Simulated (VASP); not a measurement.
# AsRu (rocksalt type) (Fm-3m) in VASP: notebook

AsRu (rocksalt type) is run at these levels: PBEsol; tasks: single point.

Everything below comes from runs of VASP 6.6.1. Logs are shortened: lines on timing, memory, paths and dates and some standing lists are left out, and cuts for length are marked.

**1. The cell of the first run**

The structure is cubic, space group Fm-3m (No. 225). Conventional cell: a = 4.404 Å, b = 4.404 Å, c = 4.404 Å, α = 90.00°, β = 90.00°, γ = 90.00°. Within 2.9 Å of Ru (site symmetry m-3m) lie 6 As at 2.20 Å. As (site symmetry m-3m) has 6 Ru at 2.20 Å within 2.9 Å.

**2. Single point, PBEsol (10.68 Å³/atom)**

INCAR

```
  PREC = Accurate
  ENCUT = 520
  EDIFF = 1E-7
  ISMEAR = -1
  SIGMA = 0.1
  LREAL = F
  LASPH = T
  NELM = 80
  ALGO = Normal
  ISIF = 2
  LWAVE = F
  LCHARG = F
  GGA = PS
  NBANDS = 16
```

KPOINTS

```
Automatic mesh
0
Gamma
  14 14 14
```

POSCAR

```
AsRu
1.0
    0.0000000000      2.2021135107      2.2021135107
    2.2021135107      0.0000000000      2.2021135107
    2.2021135107      2.2021135107      0.0000000000
Ru As
1 1
Direct
    0.0000000000      0.0000000000      0.0000000000
    0.5000000000      0.5000000000      0.5000000000
```

Potentials or basis: VASP PAW PBE potentials, release 64 (Ru_pv, As).

On the command line:

```
$ cat potpaw_PBE.64/Ru_pv/POTCAR potpaw_PBE.64/As/POTCAR > POTCAR
$ mpirun -np 1 vasp_std > vasp.out
```

OUTCAR:

```text
PREC = Accurate
   ENCUT = 520
   EDIFF = 1E-7
   ISMEAR = -1
   LREAL = F
   LASPH = T
   NELM = 80
   ISIF = 2
   GGA = PS

 ion  position               nearest neighbor table
   1  0.000  0.000  0.000-   2 2.20   2 2.20   2 2.20   2 2.20   2 2.20   2 2.20
   2  0.500  0.500  0.500-   1 2.20   1 2.20   1 2.20   1 2.20   1 2.20   1 2.20

  LATTYP: Found a face centered cubic cell.
 ALAT       =     4.4042270214

  Lattice vectors:

 A1 = (   0.0000000000,   2.2021135107,   2.2021135107)
 A2 = (   2.2021135107,   0.0000000000,   2.2021135107)
 A3 = (   2.2021135107,   2.2021135107,   0.0000000000)

Analysis of symmetry for initial positions (statically):
=====================================================================
 Subroutine PRICEL returns:
 Original cell was already a primitive cell.

 Routine SETGRP: Setting up the symmetry group for a
 face centered cubic supercell.

 Subroutine GETGRP returns: Found 48 space group operations
 (whereof 48 operations were pure point group operations)
 out of a pool of 48 trial point group operations.

The static configuration has the point symmetry O_h .

Analysis of symmetry for dynamics (positions and initial velocities):
=====================================================================
 Subroutine PRICEL returns:
 Original cell was already a primitive cell.

 Routine SETGRP: Setting up the symmetry group for a
 face centered cubic supercell.

 Subroutine GETGRP returns: Found 48 space group operations
 (whereof 48 operations were pure point group operations)
 out of a pool of 48 trial point group operations.

The dynamic configuration has the point symmetry O_h .

 Subroutine INISYM returns: Found 48 space group operations
 (whereof 48 operations are pure point group operations),
 and found     1 'primitive' translations

----------------------------------------------------------------------------------------

                                     Primitive cell

  volume of cell :      21.3574

  direct lattice vectors                    reciprocal lattice vectors
     0.000000000  2.202113511  2.202113511    -0.227054599  0.227054599  0.227054599
     2.202113511  0.000000000  2.202113511     0.227054599 -0.227054599  0.227054599
     2.202113511  2.202113511  0.000000000     0.227054599  0.227054599 -0.227054599

  length of vectors
     3.114258793  3.114258793  3.114258793     0.393270101  0.393270101  0.393270101

  position of ions in fractional coordinates (direct lattice)
     0.000000000  0.000000000  0.000000000
     0.500000000  0.500000000  0.500000000

  ion indices of the primitive-cell ions
   primitive index   ion index
                 1           1
                 2           2

----------------------------------------------------------------------------------------

 KPOINTS: Automatic mesh

Automatic generation of k-mesh.
 Grid dimensions read from file:
 generate k-points for:   14   14   14

 Generating k-lattice:

  Cartesian coordinates                     Fractional coordinates (reciprocal lattice)
    -0.016218186  0.016218186  0.016218186     0.071428571  0.000000000  0.000000000
     0.016218186 -0.016218186  0.016218186     0.000000000  0.071428571  0.000000000
     0.016218186  0.016218186 -0.016218186     0.000000000  0.000000000  0.071428571

  Length of vectors
     0.028090722  0.028090722  0.028090722

  Shift w.r.t. Gamma in fractional coordinates (k-lattice)
     0.000000000  0.000000000  0.000000000

 Subroutine IBZKPT returns following result:
 ===========================================

 Found    104 irreducible k-points:

 Following reciprocal coordinates:
            Coordinates               Weight
  0.000000  0.000000  0.000000      1.000000
  0.071429  0.000000  0.000000      8.000000
  0.142857  0.000000  0.000000      8.000000
  0.214286  0.000000  0.000000      8.000000
  0.285714  0.000000  0.000000      8.000000
  0.357143  0.000000  0.000000      8.000000
[... 16 lines left out ...]
  0.214286  0.142857  0.000000     24.000000
  0.285714  0.142857  0.000000     24.000000
 [... further k-points ...]
   k-points           NKPTS =    104   k-points in BZ     NKDIM =    104   number of bands    NBANDS=     16
   number of dos      NEDOS =    301   number of ions     NIONS =      2
   total plane-waves  NPLWV =  13824
   dimension x,y,z NGX =    24 NGY =   24 NGZ =   24
   dimension x,y,z NGXF=    48 NGYF=   48 NGZF=   48
   ions per type =               1   1
   NGX,Y,Z   is equivalent  to a cutoff of  12.81, 12.81, 12.81 a.u.
   NGXF,Y,Z  is equivalent  to a cutoff of  25.62, 25.62, 25.62 a.u.
 SYSTEM =  unknown system
   PREC   = accura    normal or accurate (medium, high low for compatibility)
   ISTART =      0    job   : 0-new  1-cont  2-samecut
   ICHARG =      2    charge: 1-file 2-atom 10-const
   ISPIN  =      1    spin polarized calculation?
   LNONCOLLINEAR =      F non collinear calculations
   LSORBIT =      F    spin-orbit coupling
   LASPH  =      T    aspherical Exc in radial PAW
   ENCUT  =  520.0 eV  38.22 Ry    6.18 a.u.   5.79  5.79  5.79*2*pi/ulx,y,z
   NELM   =     80;   NELMIN=  2; NELMDL= -5     # of ELM steps
   EDIFF  = 0.1E-06   stopping-criterion for ELM
   LREAL  =      F    real-space projection
   EDIFFG = 0.1E-05   stopping-criterion for IOM
   NSW    =      0    number of steps for IOM
   IBRION =     -1    ionic relax: 0-MD 1-quasi-New 2-CG
   NFREE  =      0    steps in history (QN), initial steepest desc. (CG)
   ISIF   =      2    stress and relaxation
   ISYM   =      2    0-nonsym 1-usesym 2-fastsym
   POTIM  = 0.5000    time-step for ionic-motion
   TEBEG  =    0.0;   TEEND  =   0.0 temperature during run
   PSTRESS=    0.0 pullay stress
   NELECT =      19.0000    total number of electrons
   NUPDOWN=      -1.0000    fix difference up-down
   EMIN   =  10.00;   EMAX   =-10.00  energy-range for DOS
   EFERMI =   0.00;   METHOD = LEGACY
   ISMEAR =    -1;   SIGMA  =   0.10  broadening in eV -4-tet -1-fermi 0-gaus
   EFERMI_NEDOS =   21; number of points for ismear=-14 and -15
   IALGO  =     38    algorithm
   IMIX   =      4    mixing-type and parameters
     AMIX     =   0.40;   BMIX     =  1.00
     AMIX_MAG =   1.60;   BMIX_MAG =  1.00
  volume/ion in A,a.u.               =      10.68        72.06
  Fermi-wavevector in a.u.,A,eV,Ry     =   1.574501  2.975376 33.729578  2.479054
  Thomas-Fermi vector in A             =   2.675626
   LORBIT       =      0    0 simple, 1 ext, 2 COOP (PROOUT), +10 PAW based schemes
   GGA     = PS    functional components
   LHFCALC =     F    Hartree Fock is set to
   AEXX    =    0.0000 exact exchange contribution
   IVDW    =     0    specifies the selected vdW correction
   LEPSILON=     F    determine dielectric tensor
   LRPA    =     F    only Hartree local field effects (RPA)
 non-spin polarized calculation
  energy-cutoff  :      520.00
  volume of cell :       21.36
 maximum number of plane-waves:       588
   NGX = 11   NGY = 11   NGZ = 11

 number of electron      18.9999994 magnetization

 Free energy of the ion-electron system (eV)
  ---------------------------------------------------
  ext. energy  EPLUGINS =         0.00000000
  ---------------------------------------------------
  free energy    TOTEN  =       -10.74553508 eV

  energy without entropy =      -10.69037388  energy(sigma->0) =      -10.71795448

 E-fermi :  16.4092     XC(G=0): -14.5221

 val. band max:       16.3867268414   @ k =   0.4286   0.0714   0.0000
 cond. band min:      16.4206340992   @ k =   0.4286   0.3571   0.0000
 fundamental gap:      0.0339072578
 Fermi energy:        16.4092327305

 k-point     1 :       0.0000    0.0000    0.0000
  band No.  band energies     occupation
      1     -26.9197      2.00000
      2     -26.9197      2.00000
      3     -26.9197      2.00000
      4      -1.3917      2.00000
      5      11.5208      2.00000
      6      11.5208      2.00000
[... 8 lines left out ...]
     15      28.1836      0.00000
     16      32.7090      0.00000

 k-point     2 :       0.0714    0.0000    0.0000
  band No.  band energies     occupation
      1     -26.9392      2.00000
      2     -26.9202      2.00000
      3     -26.9202      2.00000
      4      -1.2500      2.00000
      5      11.2814      2.00000
      6      11.5171      2.00000
[... 8 lines left out ...]
     15      28.5651      0.00000
     16      32.0221      0.00000

 k-point     3 :       0.1429    0.0000    0.0000
  band No.  band energies     occupation
      1     -26.9934      2.00000
      2     -26.9215      2.00000
      3     -26.9215      2.00000
      4      -0.8336      2.00000
      5      10.6099      2.00000
      6      11.0462      2.00000
[... 8 lines left out ...]
     15      28.8898      0.00000
     16      31.2179      0.00000

 k-point     4 :       0.2143    0.0000    0.0000
  band No.  band energies     occupation
      1     -27.0708      2.00000
      2     -26.9235      2.00000
      3     -26.9235      2.00000
      4      -0.1677      2.00000
      5       9.6201      2.00000
      6      10.2615      2.00000
[... 8 lines left out ...]
     15      28.7644      0.00000
     16      29.6231      0.00000

 k-point     5 :       0.2857    0.0000    0.0000
  band No.  band energies     occupation
      1     -27.1554      2.00000
      2     -26.9256      2.00000
      3     -26.9256      2.00000
      4       0.7074      2.00000
      5       8.4417      2.00000
      6       9.5506      2.00000
[... 8 lines left out ...]
     15      27.9624      0.00000
     16      27.9624      0.00000

 k-point     6 :       0.3571    0.0000    0.0000
  band No.  band energies     occupation
      1     -27.2306      2.00000
      2     -26.9275      2.00000
      3     -26.9275      2.00000
      4       1.7343      2.00000
      5       7.1873      2.00000
      6       9.0090      2.00000
[... 8 lines left out ...]
     15      26.5613      0.00000
     16      27.8534      0.00000

 k-point     7 :       0.4286    0.0000    0.0000
  band No.  band energies     occupation
      1     -27.2821      2.00000
      2     -26.9288      2.00000
      3     -26.9288      2.00000
      4       2.8093      2.00000
      5       5.9780      2.00000
      6       8.6735      2.00000
[... 8 lines left out ...]
     15      25.8639      0.00000
     16      27.8535      0.00000

 k-point     8 :       0.5000    0.0000    0.0000
  band No.  band energies     occupation
      1     -27.3003      2.00000
      2     -26.9292      2.00000
      3     -26.9292      2.00000
      4       3.4755      2.00000
      5       5.2683      2.00000
      6       8.5601      2.00000
[... 8 lines left out ...]
     15      25.9284      0.00000
     16      27.8535      0.00000

 k-point     9 :       0.0714    0.0714    0.0000
  band No.  band energies     occupation
      1     -26.9344      2.00000
      2     -26.9260      2.00000
      3     -26.9260      2.00000
      4      -1.2045      2.00000
      5      11.3539      2.00000
      6      11.4972      2.00000
[... 8 lines left out ...]
     15      28.7569      0.00000
     16      31.8141      0.00000
[... 172 lines left out ...]
 k-point    19 :      -0.2143    0.0714    0.0000
  band No.  band energies     occupation
      1     -27.0991      2.00000
      2     -26.9483      2.00000
      3     -26.9147      2.00000
      4       0.2020      2.00000
      5       9.1456      2.00000
      6       9.8184      2.00000
[... 8 lines left out ...]
     15      27.8536      0.00000
     16      29.4917      0.00000

 k-point    20 :      -0.1429    0.0714    0.0000
  band No.  band energies     occupation
      1     -27.0214      2.00000
      2     -26.9424      2.00000
      3     -26.9139      2.00000
      4      -0.5240      2.00000
      5      10.2442      2.00000
      6      10.5715      2.00000
[... 8 lines left out ...]
     15      28.1746      0.00000
     16      30.8450      0.00000

 k-point    21 :      -0.0714    0.0714    0.0000
  band No.  band energies     occupation
      1     -26.9639      2.00000
      2     -26.9325      2.00000
      3     -26.9158      2.00000
      4      -1.0184      2.00000
      5      11.0174      2.00000
      6      11.1593      2.00000
[... 8 lines left out ...]
     15      28.9201      0.00000
     16      31.2029      0.00000

 k-point    22 :       0.1429    0.1429    0.0000
  band No.  band energies     occupation
      1     -26.9766      2.00000
      2     -26.9439      2.00000
      3     -26.9439      2.00000
      4      -0.6765      2.00000
      5      10.0790      2.00000
      6      10.9224      2.00000
[... 8 lines left out ...]
     15      30.1985      0.00000
     16      30.4125      0.00000

 k-point    23 :       0.2143    0.1429    0.0000
  band No.  band energies     occupation
      1     -27.0279      2.00000
      2     -26.9541      2.00000
      3     -26.9456      2.00000
      4      -0.2252      2.00000
      5       9.2853      2.00000
      6      10.4408      2.00000
[... 8 lines left out ...]
     15      28.6061      0.00000
     16      29.6923      0.00000

 k-point    24 :       0.2857    0.1429    0.0000
  band No.  band energies     occupation
      1     -27.1004      2.00000
      2     -26.9610      2.00000
      3     -26.9468      2.00000
      4       0.4340      2.00000
      5       8.4907      2.00000
      6       9.7916      2.00000
[... 8 lines left out ...]
     15      27.8600      0.00000
     16      28.8629      0.00000

 [... further k-points ...]
[... 5 lines left out ...]
  --------------------------------------------------------------------------------------
  -------------------------------------------------------------------------------------
  Total       23.6409546     23.6409546     23.6409546     -0.0000000     -0.0000000      0.0000000
  in kB     1773.4807981   1773.4807981   1773.4807981     -0.0000000     -0.0000000      0.0000000
  external PRESSURE =    1773.4807981 kB  Pullay stress =       0.0000000 kB

 VOLUME and BASIS-vectors are now :
 -----------------------------------------------------------------------------
  energy-cutoff  :      520.00
  volume of cell :       21.36
      direct lattice vectors                 reciprocal lattice vectors
     0.000000000  2.202113511  2.202113511    -0.227054599  0.227054599  0.227054599
     2.202113511  0.000000000  2.202113511     0.227054599 -0.227054599  0.227054599
     2.202113511  2.202113511  0.000000000     0.227054599  0.227054599 -0.227054599

 POSITION                                       TOTAL-FORCE (eV/Angst)
 -----------------------------------------------------------------------------------
      0.00000      0.00000      0.00000         0.000000      0.000000      0.000000
      2.20211      2.20211      2.20211        -0.000000     -0.000000     -0.000000
 -----------------------------------------------------------------------------------
    total drift:                                0.000000     -0.000000     -0.000000

  FREE ENERGIE OF THE ION-ELECTRON SYSTEM (eV)
  ---------------------------------------------------
  free  energy   TOTEN  =       -10.7455350847 eV

  energy  without entropy=      -10.6903738795  energy(sigma->0) =      -10.71795448
```

Wall time 17 s (1 thread of Intel Xeon Platinum 8488C (Sapphire Rapids), shared host); peak memory 0.16 GiB.

What came out:

* Free energy: -10.7455 eV
* Pressure: 177.3 GPa
* Band gap on the k mesh: zero (an odd number of electrons rules out a gap without spin polarisation)

Caveat: the pressure is far from zero, so the cell isn’t at rest at this level; the potentials were made for another functional, which shifts forces and pressure.

[end of part 1 of 2]
